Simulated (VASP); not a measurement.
# CHICl₂: constrained RPA: how the levels kept from screening move one pair's Coulomb integrals

CHICl₂, molecule in box, 5 atoms in the cell. PBE, constrained RPA for the effective Coulomb interaction; PAW potentials Cl_GW, C_GW, I_GW, H_GW (PBE set).

Room added around the molecule (Å): 8; Target states: HOMO and LUMO; Empty bands asked for: 365; Cutoff of the response function (eV): 80.

## Input

INCAR.step1:
```
ALGO = Normal
EDIFF = 1E-7
ENCUT = 420
GGA = PE
ISMEAR = -1
LASPH = T
LCHARG = F
LWAVE = T
NELM = 150
PREC = Accurate
SIGMA = 0.02
```

INCAR.step2, as INCAR.step1 but for:
```
- NELM = 150
+ LOPTICS = T
+ NBANDS = 378
+ NELM = 40
+ NELMIN = 12
```

INCAR.step3:
```
ALGO = CRPA
ENCUT = 420
ENCUTGW = 80
GGA = PE
ISMEAR = -1
LASPH = T
LCHARG = F
LOCALIZED_BASIS = BLOCH
LWAVE = F
NBANDS = 380
NTARGET_STATES = 13 14
PREC = Accurate
PRECFOCK = Fast
SIGMA = 0.02
```

INCAR.step4, as INCAR.step3 but for:
```
+ NCRPA_BANDS = 13 14
```

INCAR.step5 to INCAR.step6 change the same tag again: NCRPA_BANDS = 12 13 14 15, 11 12 13 14 15 16.

KPOINTS:
```
k-points
0
Gamma
  1 1 1
```

POSCAR:
```
HCICl2
1.0
   10.6800000000      0.0000000000      0.0000000000
    0.0000000000     10.2600000000      0.0000000000
    0.0000000000      0.0000000000     11.0700000000
Cl C I H
2 1 1 1
Direct
    0.4685112300      0.5141374300      0.6385636800
    0.6252902600      0.3898099400      0.4582746200
    0.5248033700      0.5205506800      0.4899096700
    0.3747097400      0.5323343000      0.3614363200
    0.5773970100      0.6101900600      0.4793767000
```

Commands (each step's output is kept before the next begins):
```
cat potpaw_PBE.64/Cl_GW/POTCAR potpaw_PBE.64/C_GW/POTCAR potpaw_PBE.64/I_GW/POTCAR potpaw_PBE.64/H_GW/POTCAR > POTCAR
cp INCAR.step1 INCAR
mpirun -np 4 vasp_std > vasp.out
cp INCAR.step2 INCAR
mpirun -np 4 vasp_std > vasp.out
cp INCAR.step3 INCAR
mpirun -np 4 vasp_std > vasp.out
rm WFULL*.tmp
cp INCAR.step4 INCAR
mpirun -np 4 vasp_std > vasp.out
rm WFULL*.tmp
cp INCAR.step5 INCAR
mpirun -np 4 vasp_std > vasp.out
rm WFULL*.tmp
cp INCAR.step6 INCAR
mpirun -np 4 vasp_std > vasp.out
```

## Result

- Smallest screened Coulomb mean in the table (eV): 6.19
- Largest (eV): 6.28

The same integrals with different levels kept from screening:

| Transitions left out of the screening | Number of target states | Screened Coulomb mean (eV) | Screened exchange between states (eV) | Bare exchange between states (eV) |
|---|---|---|---|---|
| nothing | 2 | 6.19 | 0.19 | 0.35 |
| HOMO and LUMO (bands 13 to 14) | 2 | 6.19 | 0.23 | 0.35 |
| HOMO-1 to LUMO+1 (bands 12 to 15) | 2 | 6.20 | 0.23 | 0.35 |
| HOMO-2 to LUMO+2 (bands 11 to 16) | 2 | 6.28 | 0.23 | 0.35 |

Target levels:

| Band | Energy (eV) | Occupation |
|---|---|---|
| 13 | -5.96 | 1.00 |
| 14 | -2.27 | 0.00 |

Limits: another level lies only 0.15 eV from the targets, so small changes of the settings can swap it in.

VASP 6.6.1 took 161 s on 4 cores (Intel Xeon Platinum 8488C (Sapphire Rapids)), a shared host.
